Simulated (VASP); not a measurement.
VASP runs on CsPbBr3 (space group Pm-3m) share one base input (HSE06 screened hybrid, plane waves, VASP's PBE PAW potentials (set 64)) and change the settings named in each case.

**INCAR**
```
SYSTEM = CsPbBr3
PREC = Accurate
ENCUT = 300
EDIFF = 1E-6
NELM = 100
ALGO = Normal
LREAL = .FALSE.
LASPH = .TRUE.
ISMEAR = 0
SIGMA = 0.01
GGA = PE
HFSCREEN = 0.2
AEXX = 0.25
LHFCALC = .TRUE.
PRECFOCK = Fast
ISYM = 3
LMAXMIX = 4
LWAVE = .FALSE.
LCHARG = .FALSE.
ISIF = 2
```

KPOINTS:
```
Automatic mesh
0
gamma
  3 3 3
```

File POSCAR:
```
CsPbBr3
5.9123430
  1.0000000000   0.0000000000   0.0000000000
  0.0000000000   1.0000000000   0.0000000000
  0.0000000000   0.0000000000   1.0000000000
Cs Pb Br
1 1 3
Direct
  0.0000000000   0.0000000000   0.0000000000
  0.5000000000   0.5000000000   0.5000000000
  0.5000000000   0.5000000000   0.0000000000
  0.0000000000   0.5000000000   0.5000000000
  0.5000000000   0.0000000000   0.5000000000
```

POTCAR, in this order: Cs_sv Pb_d Br (PBE.64 set). Program: vasp_std.

```json
[
 {"change": "base run", "E(σ→0) (eV/atom)": "-3.8067", "pressure (GPa)": "0.13"},
 {"change": "AEXX removed, HFSCREEN removed, ISYM removed, LHFCALC removed, PRECFOCK removed", "E(σ→0) (eV/atom)": "-3.1968", "pressure (GPa)": "0.53"},
 {"change": "HFRCUT = -1, HFSCREEN removed", "E(σ→0) (eV/atom)": "-4.1265", "pressure (GPa)": "?"},
 {"change": "KPOINTS 1×1×1 Γ-centred mesh", "E(σ→0) (eV/atom)": "-4.7008", "pressure (GPa)": "-3.43"},
 {"change": "KPOINTS 2×2×2 Γ-centred mesh", "E(σ→0) (eV/atom)": "-3.6655", "pressure (GPa)": "1.61"},
 {"change": "ENCUT = 270", "E(σ→0) (eV/atom)": "-3.8064", "pressure (GPa)": "0.19"},
 {"change": "ENCUT = 345", "E(σ→0) (eV/atom)": "-3.8059", "pressure (GPa)": "0.13"},
 {"change": "KPOINTS 3×3×3 Γ-centred mesh shifted by (0.5, 0.5, 0.5)", "E(σ→0) (eV/atom)": "-3.7631", "pressure (GPa)": "?"}
]
```

**Question.** Complete the blanks.

**Answer.** 
- KPOINTS 3×3×3 Γ-centred mesh shifted by (0.5, 0.5, 0.5), pressure (GPa): 0.72
- HFRCUT = -1, HFSCREEN removed, pressure (GPa): 0.07

The 3×3×3 mesh is not converged for the hybrids: shifting it moves the pressure by more than either change of functional does, so the pressure differences between functionals here can't be relied on. Energies of different potentials or functionals have different zeros.  Unless said otherwise, spin-orbit coupling is left out, though it shifts the bands of the heavy elements here.

Left out are runs that ran out of time, are held back, or changed the cell or the kind of run, fixed moments of cells without a moment, rows past the twelfth, gaps on odd meshes, pressures of charged cells and columns that move by less than the noise.

The structure comes from a computed database's CsPbBr3 entry; how it stands against other phases isn't given here. The cell was not relaxed at this level, its lattice was scaled by up to 2.5 %.
